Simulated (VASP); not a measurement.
**CsCdF3 (space group Pm-3m): computed properties**

Computed with PBEsol GGA, VASP's PBE PAW potentials (set 64) (plane waves; VASP).

| Property | Result |
|---|---|
| space group | Pm-3m (221) |
| cell | a = 4.475 Å, b = 4.475 Å, c = 4.475 Å, α = 90.00°, β = 90.00°, γ = 90.00° |
| volume per atom | 17.92 Å³/atom |
| band gap (over mesh and band path) | 3.18 eV |
| smallest direct gap (over mesh and band path) | 4.32 eV |
| band-edge character without spin-orbit coupling | indirect, R to Γ |
| band gap with spin-orbit coupling | 3.17 eV |
| density | 5.60 g/cm³ |
| mean ε∞ (DFPT) | 2.68 |
| mean ε∞ (independent particles) | 2.76 |

```cif
data_CdCsF3
_chemical_formula_sum 'Cs1 Cd1 F3'
_space_group_name_H-M_alt 'P 1'
_space_group_IT_number 1
_cell_length_a 4.47484
_cell_length_b 4.47484
_cell_length_c 4.47484
_cell_angle_alpha 90.000
_cell_angle_beta 90.000
_cell_angle_gamma 90.000
loop_
_space_group_symop_operation_xyz
  'x, y, z'
loop_
_atom_site_label
_atom_site_type_symbol
_atom_site_fract_x
_atom_site_fract_y
_atom_site_fract_z
_atom_site_occupancy
Cs1 Cs 0.00000 0.00000 0.00000 1
Cd1 Cd 0.50000 0.50000 0.50000 1
F1 F 0.00000 0.50000 0.50000 1
F2 F 0.50000 0.00000 0.50000 1
F3 F 0.50000 0.50000 0.00000 1
```

Unless said otherwise, spin-orbit coupling is left out, though it shifts the bands of the heavy elements here.

The structure comes from a computed database's CsCdF3 entry (Pm-3m); how it stands against other phases isn't given here. It was relaxed first. Symmetry was kept, so distortions that lower it aren't found.
